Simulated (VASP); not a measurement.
Level of theory: PBE GGA, VASP's PBE PAW potentials (set 64) (plane waves; VASP 6.6.1).

VASP ran on this input.

File KPOINTS:
```
Automatic mesh
0
Gamma
4 4 4
0 0 0
```

File POSCAR:
```
InAgTe2
12.9842370
 -0.2529703159   0.2529703159   0.4999999973
  0.2529703159  -0.2529703159   0.4999999973
  0.2529703159   0.2529703159  -0.4999999973
In Ag Te
2 2 4
Direct
  0.5000000000   0.5000000000   0.0000000000
  0.2500000000   0.7500000000   0.5000000000
  0.0000000000   0.0000000000   0.0000000000
  0.7500000000   0.2500000000   0.5000000000
  0.3750000000   0.3694572817   0.4944572817
  0.6305427183   0.1250000000   0.0055427183
  0.8750000000   0.8805427183   0.5055427183
  0.1194572817   0.6250000000   0.9944572817
```

INCAR:
```
# general
SYSTEM   =  InAgTe2
PREC     =  Accurate
ENCUT    =  400
LREAL    =  .FALSE.
LASPH    =  .TRUE.   # aspherical one-centre terms

# electronic loop
EDIFF    =  1E-6
NELM     =  100   # most electronic steps
ALGO     =  Normal
LMAXMIX  =  4   # l cut-off of mixed one-centre charges

# smearing
ISMEAR   =  0   # Gaussian
SIGMA    =  0.05   # width (eV)

# functional
GGA      =  PE

# output
LWAVE    =  .TRUE.
LCHARG   =  .FALSE.
```

POTCAR, in this order: In_d Ag Te (PBE.64 set). Program: vasp_std.

Unless said otherwise, spin-orbit coupling is left out, though it shifts the bands of the heavy elements here.

Q: Predict the energy per atom (σ→0), band gap (on the k-mesh).

A: 
```json
{
 "energy per atom (σ→0)": "-3.182 eV/atom",
 "band gap (on the k-mesh)": "0.05 eV"
}
```

### OSZICAR
```
...
DAV:   9    -0.254517231647E+02   -0.65019E-03   -0.12127E-02  1507   0.691E-01    0.397E-01
DAV:  10    -0.254525730932E+02   -0.84993E-03   -0.24270E-03  1256   0.255E-01    0.632E-02
DAV:  11    -0.254526332387E+02   -0.60145E-04   -0.33739E-04  1433   0.146E-01    0.643E-02
DAV:  12    -0.254526712203E+02   -0.37982E-04   -0.73617E-05  1280   0.429E-02    0.234E-02
DAV:  13    -0.254527020449E+02   -0.30825E-04   -0.34978E-05  1077   0.234E-02    0.634E-03
DAV:  14    -0.254527042471E+02   -0.22022E-05   -0.17133E-06  1012   0.986E-03    0.315E-03
DAV:  15    -0.254527052070E+02   -0.95998E-06   -0.20169E-06   925   0.748E-03
   1 F= -.25452705E+02 E0= -.25452367E+02  d E =-.675416E-03
```

The structure comes from a computed database's InAgTe2 entry (I-42d); how it stands against other phases isn't given here. It was relaxed first.
